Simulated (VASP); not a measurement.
Data:

```
CELL_PARAMETERS angstrom
      0.00000     2.19029     2.19029
      2.19029     0.00000     2.19029
      2.19029     2.19029     0.00000
ATOMIC_POSITIONS crystal
  Nb 0.00000 0.00000 0.00000
  C  0.50000 0.50000 0.50000
```

These are SCAN meta-GGA, VASP's PBE PAW potentials (set 64) (plane waves; VASP) values and carry that method's errors. Numerical set-up: 520 eV cut-off, 14×14×14 Γ-centred mesh, first-order Methfessel-Paxton smearing of 0.10 eV, potentials Nb_sv C.

Task: Predict the energy per atom (σ→0), pressure, band gap (on the k-mesh) with the smallest direct gap where there is one.

Result: 
```yaml
band gap (on the k-mesh): none (metal, semimetal or under 0.01 eV)
energy per atom (σ→0): -22.224 eV/atom
pressure: 22.23 GPa
```

The compound is NbC in the rock salt structure. This cell is one point of a volume scan, at 0.94 of the reference volume. The electron count is odd and the run is not spin-polarised, which forces a metal.
